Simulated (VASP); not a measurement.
Here is the system:

```xyz
2
Lattice="0.0000 2.8363 2.8363 2.8363 0.0000 2.8363 2.8363 2.8363 0.0000" Properties=species:S:1:pos:R:3 pbc="T T T"
Ge     0.0000     0.0000     0.0000
Ge     1.4181     1.4181     1.4181
```

The numbers are results of r2SCAN meta-GGA, VASP's PBE PAW potentials (set 64) (plane waves; VASP), not measurements. Settings: 520 eV cut-off, 9×9×9 Γ-centred mesh, tetrahedra with Blöchl corrections, potentials Ge_d.

Task: The job: Ge (diamond), 2 atoms, r2SCAN, static run with bands along a high-symmetry path (six segments of 10 points each) in the same job, 520 eV, 9×9×9 Γ-centred mesh. Roughly how much core time does it take on a busy server core?

Result: About 3 core-minutes (one run on a shared machine, a rough figure). It had 35 irreducible k-points on the mesh besides those of the band path, 18 bands, up to 1247 plane waves and 20 electronic steps.

The compound is Ge in the diamond structure. It was relaxed first.
